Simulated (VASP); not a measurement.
Level: PBE GGA, VASP's PBE PAW potentials (set 64) (plane waves; VASP 6.6.1).

VASP ran on this input.

### KPOINTS
```
K-points
0
G
 7 7 6
0 0 0
```

POSCAR:
```
Ga
1.0
  2.3052000000  -3.9066000000   0.0000000000
  2.3052000000   3.9066000000   0.0000000000
  0.0000000000   0.0000000000   4.6206000000
Ga
4
Direct
  0.1549000000   0.8451000000   0.9190000000
  0.3451000000   0.6549000000   0.4190000000
  0.6549000000   0.3451000000   0.5810000000
  0.8451000000   0.1549000000   0.0810000000
```

### INCAR
```
IMIX = 1
ENCUT = 400   # plane-wave cut-off (eV)
LASPH = .TRUE.   # aspherical one-centre terms
AMIX = 1.0
LREAL = .FALSE.
SYSTEM = Ga
SIGMA = 0.1   # width (eV)
PREC = Accurate
LMAXMIX = 4
BMIX = 0.0001
ISIF = 2
GGA = PE
ISMEAR = 1   # Methfessel-Paxton
NELM = 100
ALGO = Normal   # blocked Davidson
EDIFF = 1E-6   # SCF stop (eV)
LWAVE = .FALSE.
LCHARG = .FALSE.
```

POTCAR, in this order: Ga_d (PBE.64 set). Program: vasp_std.

Output of the run:

OSZICAR:
```
...
DAV:  12    -0.117491498499E+02   -0.18705E-01   -0.24759E+00  4864   0.219E+01    0.140E+00
DAV:  13    -0.117599504278E+02   -0.10801E-01   -0.26663E+00  4864   0.216E+01    0.148E+00
DAV:  14    -0.117836022397E+02   -0.23652E-01   -0.30555E+00  4864   0.244E+01    0.156E+00
DAV:  15    -0.117961284032E+02   -0.12526E-01   -0.32789E+00  4864   0.238E+01    0.164E+00
DAV:  16    -0.118261269241E+02   -0.29999E-01   -0.37722E+00  4864   0.272E+01    0.173E+00
DAV:  17    -0.118405635013E+02   -0.14437E-01   -0.40330E+00  4864   0.263E+01    0.183E+00
DAV:  18    -0.118787230590E+02   -0.38160E-01   -0.46594E+00  4864   0.304E+01    0.192E+00
DAV:  19    -0.118951770526E+02   -0.16454E-01   -0.49613E+00  4864   0.291E+01    0.203E+00
DAV:  20    -0.119438656091E+02   -0.48689E-01   -0.57586E+00  4864   0.339E+01    0.213E+00
DAV:  21    -0.119623473520E+02   -0.18482E-01   -0.61044E+00  4864   0.321E+01    0.225E+00
DAV:  22    -0.120246530865E+02   -0.62306E-01   -0.71219E+00  4864   0.379E+01    0.237E+00
DAV:  23    -0.120449953113E+02   -0.20342E-01   -0.75126E+00  4864   0.355E+01    0.250E+00
DAV:  24    -0.121249949771E+02   -0.80000E-01   -0.88155E+00  4864   0.424E+01    0.263E+00
DAV:  25    -0.121467492739E+02   -0.21754E-01   -0.92482E+00  4864   0.392E+01    0.278E+00
DAV:  26    -0.122498261762E+02   -0.10308E+00   -0.10923E+01  4864   0.475E+01    0.292E+00
DAV:  27    -0.122721576689E+02   -0.22331E-01   -0.11391E+01  4864   0.433E+01    0.309E+00
DAV:  28    -0.124054929414E+02   -0.13334E+00   -0.13551E+01  4864   0.533E+01    0.325E+00
DAV:  29    -0.124268721253E+02   -0.21379E-01   -0.14038E+01  4864   0.478E+01    0.344E+00
DAV:  30    -0.126000904934E+02   -0.17322E+00   -0.16836E+01  4864   0.599E+01    0.362E+00
DAV:  31    -0.126180302369E+02   -0.17940E-01   -0.17315E+01  4864   0.528E+01    0.383E+00
DAV:  32    -0.128441382405E+02   -0.22611E+00   -0.20958E+01  4864   0.675E+01    0.403E+00
DAV:  33    -0.128546674669E+02   -0.10529E-01   -0.21380E+01  4864   0.582E+01    0.427E+00
DAV:  34    -0.131513372809E+02   -0.29667E+00   -0.26145E+01  4864   0.762E+01    0.449E+00
DAV:  35    -0.131483499324E+02    0.29873E-02   -0.26436E+01  4864   0.642E+01    0.477E+00
DAV:  36    -0.135400539397E+02   -0.39170E+00   -0.32710E+01  4864   0.863E+01    0.501E+00
DAV:  37    -0.135142499894E+02    0.25804E-01   -0.32750E+01  4864   0.709E+01    0.533E+00
DAV:  38    -0.140350891510E+02   -0.52084E+00   -0.41069E+01  4864   0.981E+01    0.560E+00
DAV:  39    -0.139725033819E+02    0.62586E-01   -0.40676E+01  4864   0.782E+01    0.597E+00
DAV:  40    -0.146709213164E+02   -0.69842E+00   -0.51804E+01  4864   0.112E+02    0.627E+00
DAV:  41    -0.145504118665E+02    0.12051E+00   -0.50683E+01  4864   0.864E+01    0.670E+00
DAV:  42    -0.154964980451E+02   -0.94609E+00   -0.65735E+01  4864   0.129E+02    0.705E+00
DAV:  43    -0.152867061162E+02    0.20979E+00   -0.63481E+01  4864   0.955E+01    0.755E+00
DAV:  44    -0.165849420684E+02   -0.12982E+01   -0.84090E+01  4864   0.150E+02    0.794E+00
DAV:  45    -0.162378608362E+02    0.34708E+00   -0.80056E+01  4864   0.106E+02    0.854E+00
DAV:  46    -0.180476019051E+02   -0.18097E+01   -0.10874E+02  4850   0.177E+02    0.900E+00
DAV:  47    -0.174892963763E+02    0.55831E+00   -0.10191E+02  4857   0.117E+02    0.973E+00
DAV:  48    -0.200675280993E+02   -0.25782E+01   -0.14267E+02  4822   0.213E+02    0.103E+01
DAV:  49    -0.191879029380E+02    0.87963E+00   -0.13163E+02  4843   0.131E+02    0.112E+01
DAV:  50    -0.229776833269E+02   -0.37898E+01   -0.19136E+02  4801   0.262E+02    0.118E+01
DAV:  51    -0.215931418095E+02    0.13845E+01   -0.17376E+02  4836   0.146E+02    0.130E+01
DAV:  52    -0.274019635067E+02   -0.58088E+01   -0.26500E+02  4661   0.328E+02    0.139E+01
DAV:  53    -0.251579466097E+02    0.22440E+01   -0.23585E+02  4766   0.165E+02    0.155E+01
DAV:  54    -0.344579120407E+02   -0.93000E+01   -0.38128E+02  4255   0.417E+02    0.166E+01
DAV:  55    -0.306139172402E+02    0.38440E+01   -0.32992E+02  4563   0.188E+02    0.189E+01
DAV:  56    -0.464104017509E+02   -0.15796E+02   -0.57502E+02  4059   0.547E+02    0.203E+01
DAV:  57    -0.394538126862E+02    0.69566E+01   -0.48113E+02  4500   0.214E+02    0.239E+01
DAV:  58    -0.689512599029E+02   -0.29497E+02   -0.93356E+02  3975   0.749E+02    0.258E+01
DAV:  59    -0.553815404461E+02    0.13570E+02   -0.74852E+02  4682   0.245E+02    0.320E+01
DAV:  60    -0.120035023937E+03   -0.64653E+02   -0.17145E+03  3968   0.110E+03    0.348E+01
DAV:  61    -0.885226807233E+02    0.31512E+02   -0.12880E+03  4787   0.283E+02    0.479E+01
DAV:  62    -0.267111432960E+03   -0.17859E+03   -0.38106E+03  3968   0.176E+03    0.524E+01
DAV:  63    -0.171544567780E+03    0.95567E+02   -0.26219E+03  4080   0.342E+02    0.810E+01
DAV:  64    -0.741804431163E+03   -0.57026E+03   -0.10469E+04  4024   0.302E+03    0.862E+01
DAV:  65    -0.309548698121E+03    0.43226E+03   -0.54914E+03  5135   0.422E+02    0.127E+02
DAV:  66    -0.166149791907E+04   -0.13519E+04   -0.27242E+04  4456   0.477E+03    0.126E+02
DAV:  67    -0.285088900885E+03    0.13764E+04   -0.72629E+03  5471   0.493E+02    0.122E+02
DAV:  68    -0.158374536037E+04   -0.12987E+04   -0.25934E+04  4423   0.451E+03    0.122E+02
DAV:  69    -0.300747749213E+03    0.12830E+04   -0.71844E+03  5448   0.462E+02    0.125E+02
DAV:  70    -0.166664734589E+04   -0.13659E+04   -0.27866E+04  4344   0.463E+03    0.125E+02
DAV:  71    -0.296592461699E+03    0.13701E+04   -0.72804E+03  5374   0.464E+02    0.125E+02
DAV:  72    -0.165698714730E+04   -0.13604E+04   -0.27898E+04  4328   0.462E+03    0.125E+02
DAV:  73    -0.301075143646E+03    0.13559E+04   -0.73457E+03  5263   0.463E+02    0.126E+02
DAV:  74    -0.167311189968E+04   -0.13720E+04   -0.28246E+04  4248   0.465E+03    0.126E+02
DAV:  75    -0.300191711122E+03    0.13729E+04   -0.73771E+03  5200   0.462E+02    0.125E+02
DAV:  76    -0.167318335923E+04   -0.13730E+04   -0.28350E+04  4240   0.464E+03    0.126E+02
DAV:  77    -0.305505961457E+03    0.13677E+04   -0.74261E+03  5302   0.460E+02    0.127E+02
DAV:  78    -0.170178177431E+04   -0.13963E+04   -0.29007E+04  4232   0.467E+03    0.127E+02
DAV:  79    -0.304156805668E+03    0.13976E+04   -0.74558E+03  5199   0.461E+02    0.126E+02
DAV:  80    -0.169739511780E+04   -0.13932E+04   -0.29021E+04  4256   0.467E+03    0.126E+02
DAV:  81    -0.307101093601E+03    0.13903E+04   -0.74891E+03  5199   0.459E+02    0.127E+02
DAV:  82    -0.172599918201E+04   -0.14189E+04   -0.29597E+04  4192   0.470E+03    0.127E+02
DAV:  83    -0.302299912302E+03    0.14237E+04   -0.74705E+03  5199   0.460E+02    0.126E+02
DAV:  84    -0.169893683398E+04   -0.13966E+04   -0.29102E+04  4232   0.467E+03    0.126E+02
DAV:  85    -0.305830267639E+03    0.13931E+04   -0.74718E+03  5229   0.457E+02    0.127E+02
DAV:  86    -0.172017049822E+04   -0.14143E+04   -0.29521E+04  4216   0.469E+03    0.127E+02
DAV:  87    -0.306865550462E+03    0.14133E+04   -0.75318E+03  5223   0.460E+02    0.127E+02
DAV:  88    -0.173016411528E+04   -0.14233E+04   -0.29739E+04  4224   0.470E+03    0.128E+02
DAV:  89    -0.311685832006E+03    0.14185E+04   -0.75877E+03  5198   0.459E+02    0.128E+02
DAV:  90    -0.174981559865E+04   -0.14381E+04   -0.30086E+04  4272   0.471E+03    0.128E+02
DAV:  91    -0.308584704438E+03    0.14412E+04   -0.75497E+03  5192   0.458E+02    0.128E+02
DAV:  92    -0.173607307202E+04   -0.14275E+04   -0.29973E+04  4232   0.470E+03    0.128E+02
DAV:  93    -0.304781847423E+03    0.14313E+04   -0.75019E+03  5176   0.456E+02    0.127E+02
DAV:  94    -0.171659144713E+04   -0.14118E+04   -0.29644E+04  4248   0.469E+03    0.127E+02
DAV:  95    -0.307723358375E+03    0.14089E+04   -0.75338E+03  5134   0.457E+02    0.128E+02
DAV:  96    -0.172580504741E+04   -0.14181E+04   -0.29765E+04  4160   0.468E+03    0.128E+02
DAV:  97    -0.306455704645E+03    0.14193E+04   -0.75392E+03  5152   0.458E+02    0.127E+02
DAV:  98    -0.172835331366E+04   -0.14219E+04   -0.29833E+04  4256   0.469E+03    0.128E+02
DAV:  99    -0.311612767182E+03    0.14167E+04   -0.75900E+03  5168   0.457E+02    0.128E+02
DAV: 100    -0.175606882100E+04   -0.14445E+04   -0.30391E+04  4248   0.471E+03
   1 F= -.17560688E+04 E0= -.17560688E+04  d E =0.148200E-04
```

### OUTCAR
```
------------------------ aborting loop EDIFF was not reached (unconverged)  ----------------------------
  FORCE on cell =-STRESS in cart. coord.  units (eV):
  Direction    XX          YY          ZZ          XY          YZ          ZX
  --------------------------------------------------------------------------------------
  Total     3612.6923096   3610.1583939   3601.7965662      0.0000000      0.0000000      0.0000000
  in kB    69551.3606976  69502.5778863  69341.5964224      0.0000000      0.0000000      0.0000000
  external PRESSURE =   69465.1783354 kB  Pullay stress =       0.0000000 kB
  volume of cell :       83.22
      direct lattice vectors                 reciprocal lattice vectors
     2.305200000 -3.906600000  0.000000000     0.216900920 -0.127988532  0.000000000
     2.305200000  3.906600000  0.000000000     0.216900920  0.127988532  0.000000000
     0.000000000  0.000000000  4.620600000     0.000000000  0.000000000  0.216422110
 POSITION                                       TOTAL-FORCE (eV/Angst)
 -----------------------------------------------------------------------------------
      2.30520      2.69634      4.24633         0.000000      5.524567     -0.124954
      2.30520      1.21026      1.93603         0.000000     -5.524567     -0.124954
      2.30520     -1.21026      2.68457         0.000000      5.524567      0.124954
      2.30520     -2.69634      0.37427         0.000000     -5.524567      0.124954
 -----------------------------------------------------------------------------------
    total drift:                                0.000000     -0.000000      0.000000
  FREE ENERGIE OF THE ION-ELECTRON SYSTEM (eV)
  ---------------------------------------------------
  free  energy   TOTEN  =     -1756.0688209983 eV

  energy  without entropy=    -1756.0688358183  energy(sigma->0) =    -1756.06882594
```
(Selected blocks of OUTCAR.)

File stdout:
```
...
DAV:  81    -0.307101093601E+03    0.13903E+04   -0.74891E+03  5199   0.459E+02    0.127E+02
DAV:  82    -0.172599918201E+04   -0.14189E+04   -0.29597E+04  4192   0.470E+03    0.127E+02
DAV:  83    -0.302299912302E+03    0.14237E+04   -0.74705E+03  5199   0.460E+02    0.126E+02
DAV:  84    -0.169893683398E+04   -0.13966E+04   -0.29102E+04  4232   0.467E+03    0.126E+02
DAV:  85    -0.305830267639E+03    0.13931E+04   -0.74718E+03  5229   0.457E+02    0.127E+02
DAV:  86    -0.172017049822E+04   -0.14143E+04   -0.29521E+04  4216   0.469E+03    0.127E+02
DAV:  87    -0.306865550462E+03    0.14133E+04   -0.75318E+03  5223   0.460E+02    0.127E+02
DAV:  88    -0.173016411528E+04   -0.14233E+04   -0.29739E+04  4224   0.470E+03    0.128E+02
DAV:  89    -0.311685832006E+03    0.14185E+04   -0.75877E+03  5198   0.459E+02    0.128E+02
DAV:  90    -0.174981559865E+04   -0.14381E+04   -0.30086E+04  4272   0.471E+03    0.128E+02
DAV:  91    -0.308584704438E+03    0.14412E+04   -0.75497E+03  5192   0.458E+02    0.128E+02
DAV:  92    -0.173607307202E+04   -0.14275E+04   -0.29973E+04  4232   0.470E+03    0.128E+02
DAV:  93    -0.304781847423E+03    0.14313E+04   -0.75019E+03  5176   0.456E+02    0.127E+02
DAV:  94    -0.171659144713E+04   -0.14118E+04   -0.29644E+04  4248   0.469E+03    0.127E+02
DAV:  95    -0.307723358375E+03    0.14089E+04   -0.75338E+03  5134   0.457E+02    0.128E+02
DAV:  96    -0.172580504741E+04   -0.14181E+04   -0.29765E+04  4160   0.468E+03    0.128E+02
DAV:  97    -0.306455704645E+03    0.14193E+04   -0.75392E+03  5152   0.458E+02    0.127E+02
DAV:  98    -0.172835331366E+04   -0.14219E+04   -0.29833E+04  4256   0.469E+03    0.128E+02
DAV:  99    -0.311612767182E+03    0.14167E+04   -0.75900E+03  5168   0.457E+02    0.128E+02
DAV: 100    -0.175606882100E+04   -0.14445E+04   -0.30391E+04  4248   0.471E+03

 -----------------------------------------------------------------------------
|                                                                             |
|           W    W    AA    RRRRR   N    N  II  N    N   GGGG   !!!           |
|           W    W   A  A   R    R  NN   N  II  NN   N  G    G  !!!           |
|           W    W  A    A  R    R  N N  N  II  N N  N  G       !!!           |
|           W WW W  AAAAAA  RRRRR   N  N N  II  N  N N  G  GGG   !            |
|           WW  WW  A    A  R   R   N   NN  II  N   NN  G    G                |
|           W    W  A    A  R    R  N    N  II  N    N   GGGG   !!!           |
|                                                                             |
|     The electronic self-consistency was not achieved in the given           |
|     number of steps (NELM). The forces and other quantities evaluated       |
|     might not be reliable so examine the results carefully. If you find     |
|     spurious results, we suggest increasing NELM, if you were close to      |
|     convergence or switching to a different ALGO or adjusting the           |
|     density mixing parameters otherwise.                                    |
|                                                                             |
 -----------------------------------------------------------------------------

   1 F= -.17560688E+04 E0= -.17560688E+04  d E =0.148200E-04
```

Convergence was not reached. With this almost undamped mixing the energy first runs away and then jumps back and forth from step to step, so the printed energy, forces and pressure are artefacts of the failed run and not PBE results for Ga.

The compound is Ga in the alpha structure. The cell was not relaxed at this level. The run is one of a series of settings (AMIX = 1.0, BMIX = 0.0001, IMIX = 1 against the base run), some of them coarse on purpose.
